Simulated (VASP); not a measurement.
Data:

```xyz
2
Lattice="0.0000 1.9992 1.9992 1.9992 0.0000 1.9992 1.9992 1.9992 0.0000" Properties=species:S:1:pos:R:3 pbc="T T T"
Li     0.0000     0.0000     0.0000
H      1.9992     1.9992     1.9992
```

The numbers are results of PBE GGA, VASP's PBE PAW potentials (set 64) (plane waves; VASP), not measurements. Numerical set-up: 600 eV cut-off, 14×14×14 Γ-centred mesh, Gaussian smearing of 0.050 eV, potentials Li_sv H.

Each row applies one change to this cell, which was relaxed at other settings and keeps the small stress of the first row; at a fixed cut-off the stress holds a Pulay part, so it need not integrate to ΔE exactly. Stress is in GPa, positive when the cell is compressed; gaps are those on the k-mesh, and 0.00 means metallic.

| change | ΔE (meV/atom) | σxx | σyy | σzz | largest shear component, with its sign (GPa) | gap (eV) |
|---|---|---|---|---|---|---|
| none | 0.0 | 0.01 | 0.01 | 0.01 | 0.00 | 2.97 |
| shear strain γ_xy = +0.5 % | 0.0 | 0.00 | 0.00 | 0.00 | -0.24 | 2.97 |
| shear strain γ_xy = -0.5 % | 0.0 | 0.00 | 0.00 | 0.00 | 0.24 | 2.97 |
| shear strain γ_xy = +1.0 % | 0.1 | 0.01 | 0.01 | 0.00 | -0.49 | 2.97 |
| shear strain γ_xy = -1.0 % | 0.1 | 0.01 | 0.01 | 0.00 | 0.49 | 2.97 |
| shear strain γ_xy = +1.5 % | 0.3 | 0.01 | 0.01 | -0.01 | -0.73 | 2.97 |
| shear strain γ_xy = -1.5 % | 0.3 | 0.01 | 0.01 | -0.01 | 0.73 | 2.97 |
| shear strain γ_xy = +2.0 % | 0.5 | 0.02 | 0.02 | -0.01 | -0.98 | 2.97 |
| shear strain γ_xy = -2.0 % | 0.5 | 0.02 | 0.02 | -0.01 | 0.98 | 2.97 |
| shear strain γ_xy = +2.5 % | 0.8 | 0.03 | 0.03 | -0.02 | -1.22 | 2.97 |
| shear strain γ_xy = -2.5 % | 0.8 | 0.03 | 0.03 | -0.02 | 1.22 | 2.97 |
| shear strain γ_xy = +3.0 % | 1.1 | 0.04 | 0.04 | -0.03 | -1.47 | 2.97 |
| shear strain γ_xy = -3.0 % | 1.1 | 0.04 | 0.04 | -0.03 | 1.47 | 2.97 |

Failed runs are left out, and for metals the shear rows, which the mesh's noise covers.

The compound is LiH in the rock salt structure.
